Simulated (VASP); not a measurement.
VASP ran on this input.

### INCAR
```
SYSTEM = TlBr
PREC = Accurate
ENCUT = 400
EDIFF = 1E-6
NELM = 100
ALGO = Normal
LREAL = .FALSE.
LASPH = .TRUE.
ISMEAR = 0
SIGMA = 0.05
GGA = PE
LMAXMIX = 4
LWAVE = .FALSE.
LCHARG = .FALSE.
ISIF = 2
```

### KPOINTS
```
Automatic mesh
0
Gamma
5 5 5
0 0 0
```

POSCAR:
```
TlBr
1
    0.0000000000     4.0698000000     0.0000000000
    4.0698000000     0.0000000000     0.0000000000
    0.0000000000     0.0000000000     4.0698000000
Tl Br
1 1
Direct
  0.0000000000   0.0000000000   0.0000000000
  0.5000000000   0.5000000000   0.5000000000
```

POTCAR, in this order: Tl_d Br (PBE.64 set). Program: vasp_std.

Question: What happens when VASP runs on this input?

Answer: There is a fault: the lattice vectors form a left-handed set. VASP stops with an error: ERROR: the triple product of the basis vectors is negative exchange two basis vectors ----> I REFUSE TO CONTINUE WITH THIS SICK JOB ... BYE!!! <----

**standard output**
```
 -----------------------------------------------------------------------------
|                                                                             |
|     EEEEEEE  RRRRRR   RRRRRR   OOOOOOO  RRRRRR      ###     ###     ###     |
|     E        R     R  R     R  O     O  R     R     ###     ###     ###     |
|     E        R     R  R     R  O     O  R     R     ###     ###     ###     |
|     EEEEE    RRRRRR   RRRRRR   O     O  RRRRRR       #       #       #      |
|     E        R   R    R   R    O     O  R   R                               |
|     E        R    R   R    R   O     O  R    R      ###     ###     ###     |
|     EEEEEEE  R     R  R     R  OOOOOOO  R     R     ###     ###     ###     |
|                                                                             |
|     ERROR: the triple product of the basis vectors is negative exchange     |
|     two basis vectors                                                       |
|                                                                             |
|       ---->  I REFUSE TO CONTINUE WITH THIS SICK JOB ... BYE!!! <----       |
|                                                                             |
 -----------------------------------------------------------------------------
```

To mend it, correct POSCAR.
### POSCAR
```
TlBr
1
    4.0698000000     0.0000000000     0.0000000000
    0.0000000000     4.0698000000     0.0000000000
    0.0000000000     0.0000000000     4.0698000000
Tl Br
1 1
Direct
  0.0000000000   0.0000000000   0.0000000000
  0.5000000000   0.5000000000   0.5000000000
```
The mended run (PBE GGA, plane waves, VASP's PBE PAW potentials (set 64)) converges, and its OSZICAR ends with
```
   1 F= -.55446053E+01 E0= -.55446053E+01  d E =-.481232E-14
```

The compound is TlBr in the CsCl type structure. The cell was not relaxed at this level.
